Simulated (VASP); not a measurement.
VASP runs on B2Au (space group I4/mcm) share one base input (PBE GGA, plane waves, VASP's PBE PAW potentials (set 64)) and change the settings named in each case.

INCAR:
```
SYSTEM  =  B2Au
ALGO  =  Normal   # blocked Davidson
LCHARG  =  .FALSE.
LREAL  =  .FALSE.
GGA  =  PE
LMAXMIX  =  6
LASPH  =  .TRUE.
SIGMA  =  0.1   # width (eV)
PREC  =  Accurate
EDIFF  =  1E-6
ENCUT  =  400
ISMEAR  =  -1   # Fermi-Dirac
LWAVE  =  .FALSE.
NELM  =  100   # most electronic steps
ISIF  =  2
```

File KPOINTS:
```
Automatic mesh
0
Gamma
5 5 5
0 0 0
```

File POSCAR:
```
B2Au
1
   -3.4398360000     3.4398360000     2.7678150000
    3.4398360000    -3.4398360000     2.7678150000
    3.4398360000     3.4398360000    -2.7678150000
B Au
4 2
Direct
  0.1580000000   0.6580000000   0.8160000000
  0.3420000000   0.1580000000   0.5000000000
  0.6580000000   0.8420000000   0.5000000000
  0.8420000000   0.3420000000   0.1840000000
  0.7500000000   0.7500000000   0.0000000000
  0.2500000000   0.2500000000   0.0000000000
```

POTCAR, in this order: B Au (PBE.64 set). Program: vasp_std.

```tsv
change	E(σ→0) (eV/atom)	pressure (GPa)	largest force (eV/Å)	−TS (eV)
base run	-2.6900	-15.25	0.056	-0.1291
GGA removed, POTCAR B Au (LDA.64 set)	-3.2680	-19.32	0.129	-0.1281
GGA_COMPAT = .FALSE., LNONCOLLINEAR = .TRUE., LSORBIT = .TRUE., MAGMOM = 0.0 0.0 0.0 0.0 0.0 0.0 0.0 0.0 0.0 0.0 0.0 0.0 0.0 0.0 0.0 0.0 0.0 0.0, program vasp_ncl	-2.7835	?	?	-0.1291
KPOINTS 4×4×4 Γ-centred mesh	-2.6824	?	?	?
```

**Question.** Fill in the missing entries.

**Answer.** 
- GGA_COMPAT = .FALSE., LNONCOLLINEAR = .TRUE., LSORBIT = .TRUE., MAGMOM = 0.0 0.0 0.0 0.0 0.0 0.0 0.0 0.0 0.0 0.0 0.0 0.0 0.0 0.0 0.0 0.0 0.0 0.0, program vasp_ncl, pressure (GPa): -15.57
- GGA_COMPAT = .FALSE., LNONCOLLINEAR = .TRUE., LSORBIT = .TRUE., MAGMOM = 0.0 0.0 0.0 0.0 0.0 0.0 0.0 0.0 0.0 0.0 0.0 0.0 0.0 0.0 0.0 0.0 0.0 0.0, program vasp_ncl, largest force (eV/Å): 0.069
- KPOINTS 4×4×4 Γ-centred mesh, pressure (GPa): -15.05
- KPOINTS 4×4×4 Γ-centred mesh, largest force (eV/Å): 0.099
- KPOINTS 4×4×4 Γ-centred mesh, −TS (eV): -0.1454

Energies of different potentials or functionals have different zeros.  Unless said otherwise, spin-orbit coupling is left out, though it shifts the bands of the heavy elements here. At 400 eV the pressure can carry a Pulay error. The k-mesh is not converged for the forces: going from 5×5×5 to 4×4×4 moves the largest force more than spin-orbit coupling does, so the small shift from spin-orbit coupling is only rough.

Left out are runs that ran out of time, are held back, or changed the cell or the kind of run, fixed moments of cells without a moment, rows past the twelfth, gaps on odd meshes, pressures of charged cells and columns that move by less than the noise.

The structure was generated: B2Au was put into an ordered model structure, which need not be its known phase. The cell was not relaxed at this level and is strongly stretched, as the large negative pressure shows, forces remain on its atoms, its lattice was scaled by up to 2.5 %.
